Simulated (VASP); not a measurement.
Here is the system:

```yaml
crystal:
  lattice:
    - [0.00000, 2.27926, 2.27926]
    - [2.27926, 0.00000, 2.27926]
    - [2.27926, 2.27926, 0.00000]
  atoms:
    - { symbol: Zn, position: [0.00000, 0.00000, 0.00000] }
    - { symbol: O, position: [0.75000, 0.75000, 0.75000] }
```

Calculation: PBEsol GGA, VASP's PBE PAW potentials (set 64) (plane waves; VASP 6.6.1). Numerical set-up: 520 eV cut-off, Gaussian smearing of 0.050 eV, potentials Zn O.

Problem. Give the energies of bands 2 to 10 at the high-symmetry points, in eV from the valence-band maximum.

Solution. 
```tsv
band	Γ	X	U	L	W
2	-5.79	-6.32	-5.97	-5.78	-5.81
3	-5.79	-4.90	-5.11	-5.53	-5.09
4	-5.79	-4.90	-4.75	-5.53	-4.99
5	-4.45	-4.44	-4.38	-4.36	-4.45
6	-4.45	-4.29	-4.25	-4.36	-3.94
7	0.00	-3.25	-4.02	-4.11	-3.73
8	0.00	-2.27	-2.71	-0.82	-3.09
9	0.00	-2.27	-1.75	-0.82	-2.13
10	0.58	5.09	6.53	5.38	7.10
```

The gap is direct, 0.58 eV, from the valence maximum at Γ to the conduction minimum at Γ.

The structure comes from a computed database's ZnO entry (F-43m); how it stands against other phases isn't given here. The cell was not relaxed at this level.
